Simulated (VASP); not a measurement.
Calculation: PBE GGA with D3 dispersion (zero damping), VASP's PBE PAW potentials (set 64) (plane waves; VASP 6.6.1).

The input files of a VASP run:

**POSCAR**
```
TaC
1
   -0.0000000000     2.2264157862     2.2264157862
    2.2264157862     0.0000000000     2.2264157862
    2.2264157862     2.2264157862     0.0000000000
Ta C
1 1
Direct
  0.0000000000   0.0000000000   0.0000000000
  0.5000000000   0.5000000000   0.5000000000
```

### INCAR
```
SYSTEM = TaC
PREC = Accurate
ENCUT = 520
EDIFF = 1E-7
NELM = 100
ALGO = Normal
LREAL = .FALSE.
LASPH = .TRUE.
ISMEAR = 0
SIGMA = 0.05
GGA = PE
IVDW = 11
LMAXMIX = 6
LWAVE = .FALSE.
LCHARG = .FALSE.
LORBIT = 11
ICHARG = 11
```

**KPOINTS**
```
k-points along high-symmetry lines
15
Line-mode
Reciprocal
  0.000000   0.000000   0.000000 ! GAMMA
  0.500000   0.000000   0.500000 ! X

  0.500000   0.000000   0.500000 ! X
  0.625000   0.250000   0.625000 ! U

  0.375000   0.375000   0.750000 ! K
  0.000000   0.000000   0.000000 ! GAMMA

  0.000000   0.000000   0.000000 ! GAMMA
  0.500000   0.500000   0.500000 ! L

  0.500000   0.500000   0.500000 ! L
  0.500000   0.250000   0.750000 ! W

  0.500000   0.250000   0.750000 ! W
  0.500000   0.000000   0.500000 ! X
```

POTCAR, in this order: Ta_pv C (PBE.64 set). Program: vasp_std. Read from the step before: CHGCAR.

The resulting files:

File OSZICAR:
```
       N       E                     dE             d eps       ncg     rms          rms(c)
DAV:   1     0.785444628631E+02    0.78544E+02   -0.83993E+03  1988   0.133E+03
DAV:   2    -0.163775297188E+02   -0.94922E+02   -0.90858E+02  2291   0.312E+02
DAV:   3    -0.191740659535E+02   -0.27965E+01   -0.26688E+01  2529   0.463E+01
DAV:   4    -0.192353554359E+02   -0.61289E-01   -0.59249E-01  2351   0.535E+00
DAV:   5    -0.192367004789E+02   -0.13450E-02   -0.13215E-02  2565   0.558E-01
DAV:   6    -0.192367333971E+02   -0.32918E-04   -0.32918E-04  2447   0.746E-02
DAV:   7    -0.192367344203E+02   -0.10232E-05   -0.10232E-05  2506   0.105E-02
DAV:   8    -0.192367344464E+02   -0.26114E-07   -0.25509E-07  1947   0.175E-03
   1 F= -.19941321E+02 E0= -.19940896E+02  d E =-.850232E-03
```

### OUTCAR
```
 val. band max:        7.7112300459   @ k =   0.0357   0.0357   0.0357

 cond. band min:       7.7731755477   @ k =   0.5000   0.1250   0.6250



 k-point     1 :       0.0000    0.0000    0.0000
  band No.  band energies     occupation
      1     -26.6514      2.00000
      2     -26.6514      2.00000
      3     -26.6514      2.00000
      4      -6.4186      2.00000
      5       7.0765      2.00000
      6       7.0765      2.00000
      7       7.0765      2.00000
      8       7.9303      0.00000
      9       7.9303      0.00000
     10       7.9303      0.00000
     11       9.0690      0.00000

 k-point     2 :       0.0357    0.0000    0.0357
  band No.  band energies     occupation
      1     -26.6604      2.00000
      2     -26.6545      2.00000
      3     -26.6545      2.00000
      4      -6.3702      2.00000
      5       6.9071      2.00000
      6       6.9071      2.00000
      7       7.0147      2.00000
      8       7.2276      2.00000
      9       8.1656      0.00000
     10       8.1656      0.00000
     11       9.0896      0.00000

 k-point     3 :       0.0714    0.0000    0.0714
  band No.  band energies     occupation
      1     -26.6867      2.00000
      2     -26.6639      2.00000
      3     -26.6639      2.00000
      4      -6.2278      2.00000
      5       6.1925      2.00000
      6       6.6213      2.00000
      7       6.6213      2.00000
      8       6.8385      2.00000
      9       8.6461      0.00000
     10       8.6461      0.00000
     11       9.1506      0.00000

 k-point     4 :       0.1071    0.0000    0.1071
  band No.  band energies     occupation
      1     -26.7287      2.00000
      2     -26.6790      2.00000
      3     -26.6790      2.00000
      4      -6.0003      2.00000
      5       5.1898      2.00000
      6       6.3658      2.00000
      7       6.3658      2.00000
      8       6.5718      2.00000
      9       9.2160      0.00000
     10       9.2160      0.00000
...
```

The density is held fixed in this step, so its total energy and stress have no physical meaning. Unless said otherwise, spin-orbit coupling is left out, though it shifts the bands of the heavy elements here.

The compound is TaC in the rock salt structure. It was relaxed first. The electron count is odd and the run is not spin-polarised, which forces a metal.
